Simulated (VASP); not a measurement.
Given:

```
CELL_PARAMETERS angstrom
      3.73880     0.00000     0.00000
      0.00000     3.73880     0.00000
      0.00000     0.00000     3.73880
ATOMIC_POSITIONS crystal
  Cu 0.00000 0.50000 0.50000
  Cu 0.50000 0.00000 0.50000
  Cu 0.50000 0.50000 0.00000
  Au 0.00000 0.00000 0.00000
```

Calculation: TPSS meta-GGA, VASP's PBE PAW potentials (set 64) (plane waves; VASP 6.6.1). Numerical set-up: 520 eV cut-off, 9×9×9 Γ-centred mesh, tetrahedra with Blöchl corrections, potentials Cu Au.

The cores are frozen, which limits the accuracy of field gradients.

**Question.** Give the principal components of the electric field gradient (V/Å²) and the asymmetry η at each nucleus.

**Answer.** 
```csv
atom,Vxx,Vyy,Vzz,η
Cu1,-9.7,-9.7,19.4,0.00
Cu2,-9.7,-9.7,19.4,0.00
Cu3,-9.7,-9.7,19.4,0.00
Au4,0.0,0.0,0.0,-
```

The compound is Cu3Au in the L1_2 structure. It was relaxed first.
